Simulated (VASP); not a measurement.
OSZICAR of a VASP run on Li2O (antifluorite):

**OSZICAR**
```
       N       E                     dE             d eps       ncg     rms          rms(c)
DAV:   1     0.368187170709E+02    0.36819E+02   -0.64384E+03  1120   0.134E+03
DAV:   2    -0.163039730659E+02   -0.53123E+02   -0.51297E+02  1312   0.241E+02
DAV:   3    -0.213738637750E+02   -0.50699E+01   -0.50516E+01  2040   0.641E+01
DAV:   4    -0.214472577879E+02   -0.73394E-01   -0.73327E-01  1462   0.837E+00
DAV:   5    -0.214478872590E+02   -0.62947E-03   -0.62945E-03  1692   0.624E-01    0.676E+00
DAV:   6    -0.168396192716E+02    0.46083E+01   -0.43345E+00  1420   0.157E+01    0.208E+00
DAV:   7    -0.169038019480E+02   -0.64183E-01   -0.11044E+00  1374   0.847E+00    0.209E+00
DAV:   8    -0.193433982134E+02   -0.24396E+01   -0.36772E+00  1590   0.148E+01    0.288E+00
DAV:   9    -0.168565547670E+02    0.24868E+01   -0.18560E+00  1722   0.109E+01    0.723E-01
DAV:  10    -0.168340056876E+02    0.22549E-01   -0.26546E-01  1348   0.483E+00    0.314E-01
DAV:  11    -0.168133023948E+02    0.20703E-01   -0.17149E-02  1268   0.154E+00    0.333E-01
DAV:  12    -0.168268005848E+02   -0.13498E-01   -0.19232E-02  1152   0.164E+00    0.996E-02
DAV:  13    -0.168291929915E+02   -0.23924E-02   -0.15278E-03  1332   0.423E-01    0.528E-02
DAV:  14    -0.168291354746E+02    0.57517E-04   -0.12440E-04  1368   0.148E-01    0.620E-02
DAV:  15    -0.168293914354E+02   -0.25596E-03   -0.29131E-04  1170   0.232E-01    0.126E-02
DAV:  16    -0.168297061476E+02   -0.31471E-03   -0.18329E-04  1160   0.190E-01    0.310E-03
DAV:  17    -0.168297094933E+02   -0.33457E-05   -0.57606E-06  1678   0.307E-02    0.260E-03
DAV:  18    -0.168296594743E+02    0.50019E-04   -0.11723E-05  1168   0.465E-02    0.192E-03
DAV:  19    -0.168296848981E+02   -0.25424E-04   -0.37057E-06  1164   0.272E-02    0.755E-04
DAV:  20    -0.168296870152E+02   -0.21170E-05   -0.57673E-08  1294   0.270E-03    0.281E-04
DAV:  21    -0.168296885330E+02   -0.15179E-05   -0.10130E-08   704   0.134E-03    0.238E-04
DAV:  22    -0.168296892108E+02   -0.67779E-06   -0.77710E-09   636   0.830E-04    0.451E-05
DAV:  23    -0.168296892209E+02   -0.10069E-07   -0.15253E-09   626   0.371E-04
   1 F= -.16829689E+02 E0= -.16829689E+02  d E =0.000000E+00
       N       E                     dE             ncg
       N       E                     dE             ncg
```

Task: Which electronic solver shows in the log?

Result: It is blocked Davidson (ALGO = Normal, or the opening steps of other solvers). The INCAR had ALGO = Normal.

Task: Can the final energy be trusted as converged?

Result: Self-consistency was reached. It stopped with EDIFF = 1E-7, NELM = 100 (r2SCAN meta-GGA, plane waves, VASP's PBE PAW potentials (set 64)).

The compound is Li2O in the antifluorite structure. It was relaxed first.
